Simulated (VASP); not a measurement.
The input files of a VASP run:

INCAR:
```
SYSTEM = MgSe
PREC = Accurate
ENCUT = 400
EDIFF = 1E-6
NELM = 100
ALGO = Normal
LREAL = .FALSE.
LASPH = .TRUE.
ISMEAR = 0
SIGMA = 0.05
GGA = PE
LMAXMIX = 4
LWAVE = .FALSE.
LCHARG = .FALSE.
ISIF = 2
IBRION = 2
NSW = 2
EDIFFG = -0.01
```

File KPOINTS:
```
Automatic mesh
0
Gamma
6 6 6
0 0 0
```

POSCAR:
```
MgSe
1
    0.0000000000     2.7846000000     2.7846000000
    2.7846000000     0.0000000000     2.7846000000
    2.7846000000     2.7846000000     0.0000000000
Mg Se
1 1
Direct
 -0.0125691302   0.0125691302   0.0305250305
  0.5000000000   0.5000000000   0.5000000000
```

POTCAR, in this order: Mg Se (PBE.64 set). Program: vasp_std.

Output

**standard output**
```
 POSCAR found type information on POSCAR MgSe
 POSCAR found :  2 types and       2 ions
 Reading from existing POTCAR
 Reading from existing POTCAR
 LDA part: xc-table for (Slater+PW92), standard interpolation
 POSCAR, INCAR and KPOINTS ok, starting setup
 WAVECAR not read
 entering main loop
       N       E                     dE             d eps       ncg     rms          rms(c)
DAV:   1     0.204444013158E+02    0.20444E+02   -0.29625E+03  1128   0.628E+02
DAV:   2    -0.690505315415E+01   -0.27349E+02   -0.25894E+02  1440   0.918E+01
DAV:   3    -0.779199605450E+01   -0.88694E+00   -0.88694E+00  1296   0.230E+01
DAV:   4    -0.779492154795E+01   -0.29255E-02   -0.29255E-02  1632   0.154E+00
DAV:   5    -0.779492443599E+01   -0.28880E-05   -0.28880E-05  1352   0.398E-02    0.292E+00
DAV:   6    -0.750958450921E+01    0.28534E+00   -0.61993E-01  1120   0.361E+00    0.183E+00
DAV:   7    -0.746322830495E+01    0.46356E-01   -0.24598E-01  1432   0.243E+00    0.933E-01
DAV:   8    -0.746236562359E+01    0.86268E-03   -0.10540E-02  1216   0.744E-01    0.222E-01
DAV:   9    -0.746231314692E+01    0.52477E-04   -0.16642E-04  1520   0.915E-02    0.131E-01
DAV:  10    -0.746233200649E+01   -0.18860E-04   -0.19533E-04  1528   0.768E-02    0.258E-02
DAV:  11    -0.746232678740E+01    0.52191E-05   -0.23574E-05  1240   0.243E-02    0.891E-03
DAV:  12    -0.746232693964E+01   -0.15224E-06   -0.61377E-07   656   0.588E-03
   1 F= -.74623269E+01 E0= -.74623269E+01  d E =-.746233E+01
 curvature:   0.00 expect dE= 0.000E+00 dE for cont linesearch  0.000E+00
 trial: gam= 0.00000 g(F)=  0.487E-02 g(S)=  0.000E+00 ort = 0.000E+00 (trialstep = 0.100E+01)
 search vector abs. value=  0.487E-02
 bond charge predicted
       N       E                     dE             d eps       ncg     rms          rms(c)
DAV:   1    -0.746647124858E+01   -0.41445E-02   -0.13647E-01  1112   0.228E+00    0.932E-02
DAV:   2    -0.746676902382E+01   -0.29778E-03   -0.36009E-03  1344   0.477E-01    0.290E-02
DAV:   3    -0.746673841513E+01    0.30609E-04   -0.66270E-05  1480   0.549E-02    0.146E-02
DAV:   4    -0.746673456447E+01    0.38507E-05   -0.32347E-05  1392   0.358E-02    0.469E-03
DAV:   5    -0.746673474538E+01   -0.18092E-06   -0.33060E-06  1136   0.142E-02
   2 F= -.74667347E+01 E0= -.74667347E+01  d E =-.440781E-02
 ZBRENT: can't locate minimum, use default step
 trial-energy change:   -0.004408  1 .order   -0.004414   -0.004872   -0.003957
 step:   4.0000(harm=  5.3261)  dis= 0.04069  next Energy=    -7.475300 (dE=-0.130E-01)
```

### OUTCAR
```
------------------------ aborting loop because EDIFF is reached ----------------------------------------
  FORCE on cell =-STRESS in cart. coord.  units (eV):
  Direction    XX          YY          ZZ          XY          YZ          ZX
  --------------------------------------------------------------------------------------
  Total       -0.3422302     -0.5120825     -0.5493847     -0.0052702      0.0000000      0.0000000
  in kB      -12.6972732    -18.9990585    -20.3830277     -0.1955343      0.0000000      0.0000000
  external PRESSURE =     -17.3597865 kB  Pullay stress =       0.0000000 kB
  volume of cell :       43.18
      direct lattice vectors                 reciprocal lattice vectors
     0.000000000  2.784600000  2.784600000    -0.179559003  0.179559003  0.179559003
     2.784600000  0.000000000  2.784600000     0.179559003 -0.179559003  0.179559003
     2.784600000  2.784600000  0.000000000     0.179559003  0.179559003 -0.179559003
 POSITION                                       TOTAL-FORCE (eV/Angst)
 -----------------------------------------------------------------------------------
      0.10983      2.83085      2.78460        -0.169964     -0.066608      0.000000
      2.79477      2.78835      2.78460         0.169964      0.066608      0.000000
 -----------------------------------------------------------------------------------
    total drift:                               -0.000309     -0.000120     -0.000000
  FREE ENERGIE OF THE ION-ELECTRON SYSTEM (eV)
  ---------------------------------------------------
  free  energy   TOTEN  =        -7.4667347454 eV

  energy  without entropy=       -7.4667347454  energy(sigma->0) =       -7.46673475
```
(Selected blocks of OUTCAR.)

### Question
Read input and log: which fault does this run have?
A. simple mixing (IMIX = 1) with AMIX above 1 overshoots
B. the tetrahedron method needs a mesh, and KPOINTS holds a single point
C. MAGMOM holds more values than there are atoms
D. NSW is too small for the relaxation to finish

### Answer
D, NSW is too small for the relaxation to finish. The run did not converge; its last values are not results. Against the sound run, the energy per atom (σ→0) rises by 0.005 eV/atom; the pressure rises by 0.25 GPa; the largest force increases by 0.174 eV/Å; the band gap rises by 0.01 eV.

To mend it, set NSW = 40.

The mended run (PBE GGA, plane waves, VASP's PBE PAW potentials (set 64)) converges, and its OSZICAR ends with
```
   5 F= -.74763303E+01 E0= -.74763303E+01  d E =-.140034E-01
```

The compound is MgSe in the rock salt structure. In the starting cell atoms are displaced from their ideal sites.
